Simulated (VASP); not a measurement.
Input:

```xyz
2
Lattice="0.0000 1.7403 1.7798 1.7409 0.0000 1.7798 1.7409 1.7403 0.0000" Properties=species:S:1:pos:R:3 pbc="T T T"
C      0.0000     0.0000     0.0000
C      0.9330     0.8701     0.8899
```

Computed with PBE GGA, VASP's PBE PAW potentials (set 64) (plane waves; VASP). Settings: 520 eV cut-off, 12×12×12 Γ-centred mesh, Gaussian smearing of 0.050 eV, potentials C.

Predict the energy per atom (σ→0), pressure, largest force.

The energy per atom (σ→0) comes out as -9.021 eV/atom, the pressure is 28.58 GPa and the largest force comes out as 2.563 eV/Å.

The absolute energy has meaning only against runs of the same code, potentials and settings.

The compound is C in the diamond structure. The cell was not relaxed at this level, atoms are displaced from their ideal sites.
